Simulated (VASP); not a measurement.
OSZICAR of a VASP run on Al:

File OSZICAR:
```
       N       E                     dE             d eps       ncg     rms          rms(c)
DAV:   1     0.347682095248E+01    0.34768E+01   -0.25498E+02    24   0.146E+02
DAV:   2     0.729406842952E+00   -0.27474E+01   -0.27474E+01    48   0.180E+01
DAV:   3    -0.140633304339E+00   -0.87004E+00   -0.86996E+00    30   0.596E+00
DAV:   4    -0.182007526117E+00   -0.41374E-01   -0.34720E-01    24   0.181E+00
DAV:   5    -0.183122538568E+00   -0.11150E-02   -0.11140E-02    42   0.369E-01    0.593E-01
DAV:   6    -0.200407356399E+00   -0.17285E-01   -0.43494E-02    24   0.994E-01    0.104E+00
DAV:   7    -0.224478893053E+00   -0.24072E-01   -0.75704E-03    42   0.316E-01    0.152E+00
DAV:   8    -0.213498568038E+00    0.10980E-01   -0.51097E-03    42   0.257E-01    0.714E-01
DAV:   9    -0.223788204479E+00   -0.10290E-01   -0.73782E-03    36   0.287E-01    0.690E-01
DAV:  10    -0.227983762199E+00   -0.41956E-02   -0.14226E-02    30   0.389E-01    0.506E-01
DAV:  11    -0.243081612875E+00   -0.15098E-01   -0.42394E-02    36   0.293E-01    0.135E+00
DAV:  12    -0.224490977748E+00    0.18591E-01   -0.58316E-02    24   0.361E-01    0.489E-01
DAV:  13    -0.230639811736E+00   -0.61488E-02   -0.16999E-02    24   0.176E-01    0.338E-01
DAV:  14    -0.236303227146E+00   -0.56634E-02   -0.39129E-03    30   0.116E-01    0.114E-01
DAV:  15    -0.238627352599E+00   -0.23241E-02   -0.19500E-03    36   0.820E-02    0.154E-01
DAV:  16    -0.239459423842E+00   -0.83207E-03   -0.80243E-04    42   0.478E-02    0.453E-02
DAV:  17    -0.240752591848E+00   -0.12932E-02   -0.17591E-04    24   0.545E-02    0.208E-02
DAV:  18    -0.241635110148E+00   -0.88252E-03   -0.20014E-04    36   0.745E-02    0.109E-02
DAV:  19    -0.242081760294E+00   -0.44665E-03   -0.95565E-05    24   0.633E-02    0.233E-02
DAV:  20    -0.242423423192E+00   -0.34166E-03   -0.78480E-05    36   0.466E-02    0.102E-02
DAV:  21    -0.242479322090E+00   -0.55899E-04   -0.25606E-05    42   0.266E-02    0.822E-03
DAV:  22    -0.242547006892E+00   -0.67685E-04   -0.12167E-05    30   0.144E-02    0.691E-03
DAV:  23    -0.242577936537E+00   -0.30930E-04   -0.44561E-06    36   0.884E-03    0.327E-03
DAV:  24    -0.242588166448E+00   -0.10230E-04   -0.16078E-06    36   0.553E-03    0.160E-03
DAV:  25    -0.242598641417E+00   -0.10475E-04   -0.14194E-06    30   0.304E-03    0.106E-03
DAV:  26    -0.242600744629E+00   -0.21032E-05   -0.32576E-07    36   0.167E-03    0.935E-04
DAV:  27    -0.242603758196E+00   -0.30136E-05   -0.97661E-08    42   0.948E-04    0.733E-04
DAV:  28    -0.242606071249E+00   -0.23131E-05   -0.54065E-08    36   0.911E-04    0.485E-04
DAV:  29    -0.242606908534E+00   -0.83728E-06   -0.44462E-08    36   0.746E-04
   1 F= -.24260691E+00 E0= -.23978597E+00  d E =-.564189E-02  mag=     1.0000
```

Which electronic solver shows in the log?

It is blocked Davidson (ALGO = Normal, or the opening steps of other solvers). The INCAR had ALGO = Normal.

How was spin treated?

Collinear spin (ISPIN = 2): the summary line carries one mag value, 1.00 μB in the cell.

Can the final energy be trusted as converged?

The run converged. It stopped with EDIFF = 1E-6, NELM = 100 (PBE GGA, plane waves, VASP's PBE PAW potentials (set 64)). The atom may not be in its lowest state.

The cell is a free atom in a box. The total moment is imposed (NUPDOWN = 1) and fits aluminium's doublet ground state. But the single p electron is spread about half and half over two degenerate p orbitals, so a state with one p orbital fully occupied may lie lower.
